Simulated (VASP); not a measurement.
# Band-edge properties of AsP

Wanted: where the band edges of AsP lie, how heavy the carriers are and how strain moves the gap. The cell is generated by rule, not measured, and may not be a known phase.

Calculated with VASP 6.6.1; PBE; plane waves and PAW (As, P), in the first sound run; inputs show where later runs differ.

The structure was built from a prototype and need not be the compound's stable phase.

### 1. Set-up

It takes space group Fm-3m (No. 225, cubic). Conventional cell: a = 5.300 Å, b = 5.300 Å, c = 5.300 Å, α = 90.00°, β = 90.00°, γ = 90.00°. As has 6 P at 2.65 Å nearest. Nearest to P lie 6 As at 2.65 Å. Farther neighbours are not listed.

### 2. Relaxation of the atoms

The cell is kept as given; the atoms are relaxed first, so that no residual force shifts the band edges.

INCAR reads:

```
SYSTEM = AsP
PREC = Accurate
ENCUT = 400
EDIFF = 1E-06
NELM = 100
ISMEAR = 0
SIGMA = 0.02
LREAL = .FALSE.
ALGO = Normal
GGA = PE
NBANDS = 11
LORBIT = 11
LWAVE = .FALSE.
LCHARG = .FALSE.
KPAR = 4
IBRION = 2
NSW = 40
ISIF = 2
EDIFFG = -0.005
```

POSCAR reads:

```
AsP
1.0
    0.0000000000      2.6500000000      2.6500000000
    2.6500000000      0.0000000000      2.6500000000
    2.6500000000      2.6500000000      0.0000000000
As P
1 1
Direct
    0.0000000000      0.0000000000      0.0000000000
    0.5000000000      0.5000000000      0.5000000000
```

KPOINTS reads:

```
Automatic mesh
0
Gamma
10 10 10
0 0 0
```

PAW data sets: As and P (PBE family, release 64).

Launch:

```sh
> mpirun -np 4 vasp_std
```

Log:

```text
[banner, memory and clock lines left out]
running    4 mpi-ranks, on    1 nodes
 distrk:  each k-point on    1 cores,    4 groups
 distr:  one band on    1 cores,    1 groups

 POSCAR found type information on POSCAR AsP
 POSCAR found :  2 types and       2 ions
 LDA part: xc-table for (Slater+PW92), standard interpolation
 POSCAR, INCAR and KPOINTS ok, starting setup
 FFT: planning ... GRIDC
 FFT: planning ... GRID_SOFT
 FFT: planning ... GRID
 WAVECAR not read
 entering main loop
       N       E                     dE             d eps       ncg     rms          rms(c)
DAV:   1     0.135191861292E+02    0.13519E+02   -0.37221E+03  1034   0.625E+02
DAV:   2    -0.891232334648E+01   -0.22432E+02   -0.21721E+02  1406   0.102E+02
DAV:   3    -0.970850585218E+01   -0.79618E+00   -0.78816E+00  1282   0.170E+01
DAV:   4    -0.971306726370E+01   -0.45614E-02   -0.45598E-02  1243   0.159E+00
DAV:   5    -0.971309819186E+01   -0.30928E-04   -0.30928E-04  1285   0.121E-01    0.392E+00
DAV:   6    -0.968839857071E+01    0.24700E-01   -0.16987E-01  1154   0.152E+00    0.236E+00
DAV:   7    -0.969217540028E+01   -0.37768E-02   -0.10536E-02  1220   0.702E-01    0.107E+00
DAV:   8    -0.969370413531E+01   -0.15287E-02   -0.16675E-03  1136   0.290E-01    0.111E-01
DAV:   9    -0.969373532800E+01   -0.31193E-04   -0.28954E-04  1246   0.752E-02    0.503E-02
DAV:  10    -0.969376868667E+01   -0.33359E-04   -0.60035E-05  1139   0.547E-02    0.146E-02
DAV:  11    -0.969376806835E+01    0.61832E-06   -0.34362E-06  1162   0.798E-03
   1 F= -.96937681E+01 E0= -.96936089E+01  d E =-.969377E+01
 curvature:   0.00 expect dE= 0.000E+00 dE for cont linesearch  0.000E+00
 trial: gam= 0.00000 g(F)=  0.169E-60 g(S)=  0.000E+00 ort = 0.000E+00 (trialstep = 0.100E+01)
 search vector abs. value=  0.100E-09
 reached required accuracy - stopping structural energy minimisation
```

The job ended after 14 s (4 MPI ranks of AMD EPYC 7R43, shared host; peak memory 0.43 GiB).

The logs omit lines about the potential files and the build; timing stands in the text.

From OUTCAR (step 2):

```text
ion  position               nearest neighbor table
   1  0.000  0.000  0.000-   2 2.65   2 2.65   2 2.65   2 2.65   2 2.65   2 2.65
   2  0.500  0.500  0.500-   1 2.65   1 2.65   1 2.65   1 2.65   1 2.65   1 2.65

  LATTYP: Found a face centered cubic cell.
 ALAT       =     5.3000000000

 Subroutine GETGRP returns: Found 48 space group operations
 (whereof 48 operations were pure point group operations)

The static configuration has the point symmetry O_h .

 Found     47 irreducible k-points:

   k-points           NKPTS =     47   k-points in BZ     NKDIM =     47   number of bands    NBANDS=     11

   dimension x,y,z NGX =    24 NGY =   24 NGZ =   24
   dimension x,y,z NGXF=    48 NGYF=   48 NGZF=   48

   ENCUT  =  400.0 eV  29.40 Ry    5.42 a.u.   6.11  6.11  6.11*2*pi/ulx,y,z

   NELECT =      10.0000    total number of electrons

 k-points in reciprocal lattice and weights: Automatic mesh
   0.00000000  0.00000000  0.00000000       0.001
   0.10000000  0.00000000  0.00000000       0.008
   0.20000000  0.00000000  0.00000000       0.008
   0.30000000  0.00000000  0.00000000       0.008
   0.40000000  0.00000000  0.00000000       0.008
   0.50000000  0.00000000  0.00000000       0.004
   0.10000000  0.10000000  0.00000000       0.006
   0.20000000  0.10000000  0.00000000       0.024
   0.30000000  0.10000000  0.00000000       0.024
[...]
-0.30000000  0.40000000  0.20000000       0.024
  -0.30000000  0.50000000  0.20000000       0.012

 average (electrostatic) potential at core
       1 -48.7819       2 -82.6455

 E-fermi :   6.5516

 k-point     1 :       0.0000    0.0000    0.0000
  band No.  band energies     occupation
      1      -8.3403      2.00000
      2       2.3319      2.00000
      3       4.6502      2.00000
      4       4.6502      2.00000
      5       4.6502      2.00000
      6      10.7081      0.00000
      7      10.7081      0.00000
      8      10.7081      0.00000
      9      12.1383      0.00000
     10      12.1383      0.00000
    ...

 k-point     2 :       0.1000    0.0000    0.0000
  band No.  band energies     occupation
      1      -8.1980      2.00000
      2       1.4749      2.00000
      3       4.6563      2.00000
      4       4.6563      2.00000
      5       5.1861      2.00000
      6       9.9568      0.00000
      7       9.9568      0.00000
      8      10.3194      0.00000
      9      12.2203      0.00000
     10      12.4336      0.00000
    ...

 k-point     3 :       0.2000    0.0000    0.0000
  band No.  band energies     occupation
      1      -7.7731      2.00000
      2      -0.1091      2.00000
      3       4.7037      2.00000
      4       4.7037      2.00000
      5       5.8675      2.00000
      6       8.6706      0.00000
      7       8.6706      0.00000
      8       9.4748      0.00000
      9      12.7201      0.00000
     10      13.2789      0.00000
    ...

  Total       -1.0729995     -1.0729995     -1.0729995      0.0000000      0.0000000     -0.0000000
  in kB      -46.1894180    -46.1894180    -46.1894180      0.0000000      0.0000000     -0.0000000
  external PRESSURE =     -46.1894180 kB  Pullay stress =       0.0000000 kB

  energy-cutoff  :      400.00
  volume of cell :       37.22
      direct lattice vectors                 reciprocal lattice vectors
     0.000000000  2.650000000  2.650000000    -0.188679245  0.188679245  0.188679245
     2.650000000  0.000000000  2.650000000     0.188679245 -0.188679245  0.188679245
     2.650000000  2.650000000  0.000000000     0.188679245  0.188679245 -0.188679245

 POSITION                                       TOTAL-FORCE (eV/Angst)
 -----------------------------------------------------------------------------------
      0.00000      0.00000      0.00000        -0.000000     -0.000000     -0.000000
      2.65000      2.65000      2.65000         0.000000      0.000000      0.000000
 -----------------------------------------------------------------------------------
    total drift:                                0.000000     -0.000000     -0.000000

  FREE ENERGIE OF THE ION-ELECTRON SYSTEM (eV)
  ---------------------------------------------------
  free  energy   TOTEN  =        -9.6937680684 eV

  energy  without entropy=       -9.6934497551  energy(sigma->0) =       -9.69360891

 reached required accuracy - stopping structural energy minimisation

 total charge
# of ion       s       p       d       tot
------------------------------------------
    1        1.298   1.273   0.063   2.634
    2        1.099   1.277   0.000   2.376
--------------------------------------------------
tot          2.397   2.550   0.063   5.010

[... 3 further parts left out ...]
```

CONTCAR:

```
AsP
   1.00000000000000
     0.0000000000000000    2.6499999999999999    2.6499999999999999
     2.6499999999999999    0.0000000000000000    2.6499999999999999
     2.6499999999999999    2.6499999999999999    0.0000000000000000
  As              P
     1     1
Direct
     0.0000000000000000    0.0000000000000000    0.0000000000000000
     0.5000000000000000    0.5000000000000000    0.5000000000000000
```

The run keeps the 48 symmetry operations of its start, so it cannot find a distortion of lower symmetry.

The forces vanish from the start, and no atom moves.

Numbers from this step:

| Property | Result |
| --- | --- |
| SCF cycles | 11 |
| electrons | 10 |
| bands | 11 |
| irreducible k-points | 47 |
| symmetry operations | 48 |
| free energy (TOTEN) | -9.694 eV |
| energy at zero smearing | -9.694 eV |
| Fermi energy | 6.552 eV |
| pressure | -4.619 GPa |
| metallic | yes |

### 3. Bands on a dense mesh

A dense even mesh and a path are solved together, since either alone can miss a band edge.

Changes to INCAR since step 2:

```diff
@@ -10,3 +10,3 @@
 GGA = PE
-NBANDS = 11
+NBANDS = 17
 LORBIT = 11
@@ -15,5 +15,2 @@
 KPAR = 4
-IBRION = 2
-NSW = 40
 ISIF = 2
-EDIFFG = -0.005
```

POSCAR is that of step 2.

KPOINTS reads:

```
Automatic mesh
0
Gamma
14 14 14
0 0 0
```

KPOINTS_OPT reads:

```
Line mode
24
Line-mode
Reciprocal
  0.00000000   0.00000000   0.00000000 GAMMA
  0.50000000   0.00000000   0.50000000 X

  0.50000000   0.00000000   0.50000000 X
  0.50000000   0.25000000   0.75000000 W

  0.50000000   0.25000000   0.75000000 W
  0.37500000   0.37500000   0.75000000 K

  0.37500000   0.37500000   0.75000000 K
  0.00000000   0.00000000   0.00000000 GAMMA

  0.00000000   0.00000000   0.00000000 GAMMA
  0.50000000   0.50000000   0.50000000 L

  0.50000000   0.50000000   0.50000000 L
  0.62500000   0.25000000   0.62500000 U

  0.62500000   0.25000000   0.62500000 U
  0.50000000   0.25000000   0.75000000 W

  0.50000000   0.25000000   0.75000000 W
  0.50000000   0.50000000   0.50000000 L

  0.50000000   0.50000000   0.50000000 L
  0.37500000   0.37500000   0.75000000 K

  0.62500000   0.25000000   0.62500000 U
  0.50000000   0.00000000   0.50000000 X
```

Launch:

```sh
> mpirun -np 4 vasp_std
```

Log:

```text
[... set-up lines as in an earlier step ...]
 entering main loop
       N       E                     dE             d eps       ncg     rms          rms(c)
DAV:   1     0.146117977783E+02    0.14612E+02   -0.35124E+03  3544   0.408E+02
DAV:   2    -0.895754089915E+01   -0.23569E+02   -0.22613E+02  4838   0.855E+01
DAV:   3    -0.971224987295E+01   -0.75471E+00   -0.75136E+00  4185   0.122E+01
DAV:   4    -0.971486484961E+01   -0.26150E-02   -0.26147E-02  4617   0.896E-01
DAV:   5    -0.971487426932E+01   -0.94197E-05   -0.94193E-05  4256   0.553E-02    0.399E+00
DAV:   6    -0.968314971230E+01    0.31725E-01   -0.18315E-01  4114   0.107E+00    0.239E+00
DAV:   7    -0.968671213840E+01   -0.35624E-02   -0.86933E-03  4070   0.454E-01    0.108E+00
DAV:   8    -0.968817537414E+01   -0.14632E-02   -0.12724E-03  3877   0.179E-01    0.103E-01
DAV:   9    -0.968822889390E+01   -0.53520E-04   -0.19381E-04  4564   0.447E-02    0.376E-02
DAV:  10    -0.968824940239E+01   -0.20508E-04   -0.55131E-05  3791   0.324E-02    0.110E-02
DAV:  11    -0.968824962493E+01   -0.22254E-06   -0.17315E-06  4496   0.625E-03
   1 F= -.96882496E+01 E0= -.96881478E+01  d E =-.203716E-03
 Start KPOINTS_OPT (optional k-point list driver)
k-point batch [1-104\240]
       N       E                     dE             ncg
DAV:   1     0.297413229276E+04   -0.22375E+05     3536
DAV:   2     0.435682901489E+03   -0.25384E+04     4689
DAV:   3     0.356043854519E+03   -0.79639E+02     4303
DAV:   4     0.355766955400E+03   -0.27690E+00     4639
DAV:   5     0.355765954950E+03   -0.10004E-02     4502
DAV:   6     0.355765949546E+03   -0.54040E-05     4580
DAV:   7     0.355765949463E+03   -0.83334E-07     3651
[...]
k-point batch [209-240\240]
       N       E                     dE             ncg
DAV:   1     0.246223755387E+05   -0.10046E+05     1088
DAV:   2     0.238731124887E+05   -0.74926E+03     1461
DAV:   3     0.238534785016E+05   -0.19634E+02     1461
DAV:   4     0.238534103077E+05   -0.68194E-01     1344
DAV:   5     0.238534100400E+05   -0.26772E-03     1478
DAV:   6     0.238534100384E+05   -0.15862E-05     1342
DAV:   7     0.238534100383E+05   -0.16782E-07     1198
```

The job ended after 55 s (4 MPI ranks; peak memory 0.63 GiB).

OUTCAR, selected parts (step 3):

```text
The static configuration has the point symmetry O_h .

 Found    104 irreducible k-points:

   k-points           NKPTS =    104   k-points in BZ     NKDIM =    104   number of bands    NBANDS=     17

   NELECT =      10.0000    total number of electrons

 E-fermi :   6.5230

 k-point     1 :       0.0000    0.0000    0.0000
  band No.  band energies     occupation
      1      -8.3413      2.00000
      2       2.3353      2.00000
      3       4.6541      2.00000
      4       4.6541      2.00000
      5       4.6541      2.00000
      6      10.7077      0.00000
      7      10.7077      0.00000
      8      10.7077      0.00000
      9      12.1391      0.00000
     10      12.1391      0.00000
    ...

 k-point     2 :       0.0714    0.0000    0.0000
  band No.  band energies     occupation
      1      -8.2687      2.00000
      2       1.8514      2.00000
      3       4.6564      2.00000
      4       4.6564      2.00000
      5       4.9730      2.00000
      6      10.2816      0.00000
      7      10.2816      0.00000
      8      10.4997      0.00000
      9      12.1721      0.00000
     10      12.2911      0.00000
    ...

  Total       -0.9665100     -0.9665100     -0.9665100      0.0000000      0.0000000     -0.0000000
  in kB      -41.6053610    -41.6053610    -41.6053610      0.0000000      0.0000000     -0.0000000
  external PRESSURE =     -41.6053610 kB  Pullay stress =       0.0000000 kB

 POSITION                                       TOTAL-FORCE (eV/Angst)
 -----------------------------------------------------------------------------------
      0.00000      0.00000      0.00000         0.000000      0.000000     -0.000000
      2.65000      2.65000      2.65000        -0.000000     -0.000000      0.000000
 -----------------------------------------------------------------------------------
    total drift:                                0.000000     -0.000000     -0.000000

  FREE ENERGIE OF THE ION-ELECTRON SYSTEM (eV)
  ---------------------------------------------------
  free  energy   TOTEN  =        -9.6882496249 eV

  energy  without entropy=       -9.6880459091  energy(sigma->0) =       -9.68814777

 total charge
# of ion       s       p       d       tot
------------------------------------------
    1        1.306   1.260   0.064   2.630
    2        1.098   1.285   0.000   2.382
--------------------------------------------------
tot          2.403   2.545   0.064   5.012

[... 6 parts as in an earlier step ...]

[... 6 further parts left out ...]
```

Numbers from this step:

```
bands                   : 17
irreducible k-points    : 104
free energy (TOTEN)     : -9.688 eV
energy at zero smearing : -9.688 eV
Fermi energy            : 6.523 eV
pressure                : -4.161 GPa
```

Electronic bands along the path, in eV, zero at the Fermi level; # counts the bands kept:

| point | #1 | #2 | #3 | #4 | #5 | #6 | #7 | #8 |
| --- | --- | --- | --- | --- | --- | --- | --- | --- |
| Γ | -4.19 | -1.87 | -1.87 | -1.87 | 4.18 | 4.18 | 4.18 | 5.62 |
| 0.52 of the way | -6.98 | -3.41 | -3.41 | -2.76 | 3.33 | 3.37 | 5.12 | 5.12 |
| X | -8.06 | -7.03 | -4.31 | -4.31 | 2.31 | 6.37 | 6.37 | 8.36 |
| 0.52 of the way | -9.07 | -6.73 | -4.97 | -2.65 | 3.63 | 3.70 | 6.63 | 7.88 |
| W | -10.06 | -5.98 | -5.98 | 0.12 | 0.48 | 6.31 | 6.31 | 7.36 |
| 0.48 of the way | -9.93 | -6.34 | -5.10 | -1.43 | 2.02 | 5.14 | 6.29 | 7.30 |
| K | -9.88 | -6.48 | -3.67 | -3.13 | 3.62 | 4.48 | 5.02 | 7.48 |
| 0.52 of the way | -7.77 | -3.81 | -0.61 | -0.13 | 0.46 | 0.89 | 5.01 | 6.19 |
| Γ | -4.19 | -1.87 | -1.87 | -1.87 | 4.18 | 4.18 | 4.18 | 5.62 |
| 0.48 of the way | -7.29 | -1.77 | -1.77 | -0.46 | 1.66 | 1.66 | 2.59 | 6.56 |
| L | -11.12 | -0.91 | -0.91 | -0.71 | -0.71 | 0.55 | 0.70 | 10.86 |
| 0.48 of the way | -10.81 | -4.20 | -2.56 | -1.84 | 1.40 | 2.57 | 4.14 | 7.82 |
| U | -9.88 | -6.48 | -3.67 | -3.13 | 3.62 | 4.48 | 5.02 | 7.48 |
| 0.48 of the way | -9.92 | -6.37 | -4.98 | -1.59 | 2.19 | 5.07 | 6.15 | 7.33 |
| W | -10.06 | -5.98 | -5.98 | 0.12 | 0.48 | 6.31 | 6.31 | 7.36 |
| 0.48 of the way | -10.65 | -4.39 | -4.35 | -0.18 | 0.08 | 4.48 | 4.63 | 7.71 |
| L | -11.12 | -0.91 | -0.91 | -0.71 | -0.71 | 0.55 | 0.70 | 10.86 |
| 0.48 of the way | -10.81 | -4.20 | -2.56 | -1.84 | 1.40 | 2.57 | 4.14 | 7.82 |
| K | -9.88 | -6.48 | -3.67 | -3.13 | 3.62 | 4.48 | 5.02 | 7.48 |
| jump to U | -9.88 | -6.48 | -3.67 | -3.13 | 3.62 | 4.48 | 5.02 | 7.48 |
| 0.48 of the way | -8.71 | -6.88 | -4.14 | -3.89 | 3.02 | 5.26 | 5.84 | 8.09 |
| X | -8.06 | -7.03 | -4.31 | -4.31 | 2.31 | 6.37 | 6.37 | 8.36 |

Of the projections kept (As, P), the largest for each band there; the rest of the weight can lie on other orbitals:

| point | #1 | #2 | #3 | #4 | #5 | #6 | #7 | #8 |
| --- | --- | --- | --- | --- | --- | --- | --- | --- |
| Γ | As 0.50 | P 0.52 | P 0.52 | P 0.52 | As 0.58 | As 0.58 | As 0.58 | As 1.00 |
| X | P 0.56 | As 0.54 | As 0.51 | As 0.51 | As 1.00 | As 0.53 | As 0.53 | P 0.54 |
| W | P 0.93 | As 0.53 | As 0.53 | P 0.80 | As 0.85 | P 0.71 | P 0.71 | As 0.64 |
| K | P 0.70 | As 0.53 | As 0.52 | As 0.51 | As 0.56 | P 0.68 | As 0.82 | P 0.57 |
| Γ | As 0.50 | P 0.52 | P 0.52 | P 0.52 | As 0.58 | As 0.58 | As 0.58 | As 1.00 |
| L | P 0.86 | P 0.92 | P 0.92 | As 1.00 | As 1.00 | P 0.52 | As 0.54 | P 0.70 |

The electronic bands as a text plot (rows in eV, shown from -8.0 to 5.6 only):

```
    5.3 |**  **      * ***   *  ***          *   *  *        ***
    4.8 |  **      *    *     **               **          *
    4.2 |****       *    *      ****        * *      *       **
    3.6 |    *            *      * **        * *            *
    3.1 |    **    *    **      *   **        *       *   ** * *
    2.5 | *    **** *     **    *     *    **   *           *   *
    1.9 |   *          *    *  *     * *   * *            **
    1.4 |            *     * * *      * *   *    *     * *
    0.8 |  *          *     * *        * ***            * *
    0.2 |  *                 **         **        ****   *
   -0.3 |            **      * *      **  *         ****
   -0.9 | * *               *** *   **   **      *      **
   -1.5 |              *   **  *** *  *** **             **
   -2.0 |**         *      *     *****     **   *      * ***
   -2.6 |  * *          * *    **           ***            **
   -3.2 |   **     *     **                * ***      *   * ***
   -3.7 |     *          *    *                *             ***
   -4.3 |*    *****     *    *   **         *        *         **
   -4.9 | *        *   *    *      *            *   *      *
   -5.4 |      *    **     *    *   *        *   *          *
   -6.0 |  *         **   *    *              *  ***
   -6.6 |   *   *  **  ***           *         **            **
   -7.1 |    *   **           *                                **
   -7.7 |     ***                     *
         Γ       X    W  K        Γ      L     U  W     L   K|U X
```

At -4.2 GPa the cell is away from the equilibrium volume of this level: left free, it would shrink.

[end of part 1 of 3]

[Lines on the potential files, build, host, timing and source positions are cut from VASP's logs without a mark.]

[Logs are printed without paths, hosts, clocks, repeated set-up lines and the standing remarks that a program may print on its own settings, such as how far it seeks lower states.]

[Hosts, paths, dates, database ids (printed as entryN), source tags and the programs' standing remarks are cut or masked in the printed files.]

[In band tables of VASP the shares of atoms and orbitals are scaled to a sum of 1 inside the atoms' spheres.]
